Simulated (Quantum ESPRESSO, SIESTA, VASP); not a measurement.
## MnRb2F5 (P4/mmm, 8 atoms in the cell) computed with different codes at matched settings

Self-consistent single point, in ferromagnetic order (one Mn in the cell, moment along c); no antiferromagnetic order was tried here.

```yaml
crystal:
  lattice:
    - [5.98546, 0.00000, 0.00000]
    - [0.00000, 5.98546, 0.00000]
    - [0.00000, 0.00000, 4.16372]
  atoms:
    - { symbol: Rb, position: [0.00000, 0.50000, 0.50000] }
    - { symbol: Rb, position: [0.50000, 0.00000, 0.50000] }
    - { symbol: Mn, position: [0.00000, 0.00000, 0.00000] }
    - { symbol: F, position: [0.00000, 0.00000, 0.50000] }
    - { symbol: F, position: [0.77948, 0.77948, 0.00000] }
    - { symbol: F, position: [0.22052, 0.22052, 0.00000] }
    - { symbol: F, position: [0.22052, 0.77948, 0.00000] }
    - { symbol: F, position: [0.77948, 0.22052, 0.00000] }
```

Shared settings, as Quantum ESPRESSO writes them: occupations = smearing; smearing = fd; degauss = 0.0036749 Ry; noncolin = true; lspinorb = true; K_POINTS = automatic 3 3 4 0 0 0. Potentials and cutoffs stand in the table.

```csv
code,model,pressure (GPa),largest force (eV/Å),gap on the mesh (eV),size of the net moment (μB/atom),cutoff
VASP,"PBEsol, spin-orbit coupling, VASP's PBE PAW potentials (set 64)",-6.31,0.037,0.160,0.50,400 eV
SIESTA,"GGA PBEsol with spin-orbit coupling, numerical atomic orbitals DZP, PseudoDojo PBEsol fully relativistic norm-conserving potentials (rewritten from UPF to PSML)",–,0.006,0.109,0.50,grid 350 Ry
Quantum ESPRESSO,"PBEsol, spin-orbit coupling, PseudoDojo fully relativistic norm-conserving (PBESOL) pseudopotentials",-0.35,0.143,–,0.50,100 Ry
```

A dash marks a value that a program does not give, or that is left out as unsure.

No gap is tabulated for Quantum ESPRESSO: it is not read from that output, or partly filled or unconverged empty levels leave it unsure.

Gaps are read on the mesh.

The spread over the programs that give each value: pressure within 5.96 GPa; largest force within 0.137 eV/Å; gap on the mesh within 0.051 eV; size of the net moment within 0.00 μB/atom.

SIESTA uses small atom-centred bases, whose incompleteness enters pressures, forces and empty levels differently from a plane-wave cutoff. In the largest force, though, SIESTA and VASP lie closer to each other than either does to Quantum ESPRESSO, so the basis type alone does not explain the spread.

The shared mesh is coarse (it stands for a supercell whose shortest vector is 17 Å), so the values are not converged in it.

VASP's run is marked for a possible Pulay error in its stress at this cutoff; no cutoff test was made.

The starting cell comes from a database of computed structures (which also holds hypothetical and non-ambient phases and stackings), without a prior relaxation at this level.

Left out of this page: unnamed code (with a known weakness of the program).
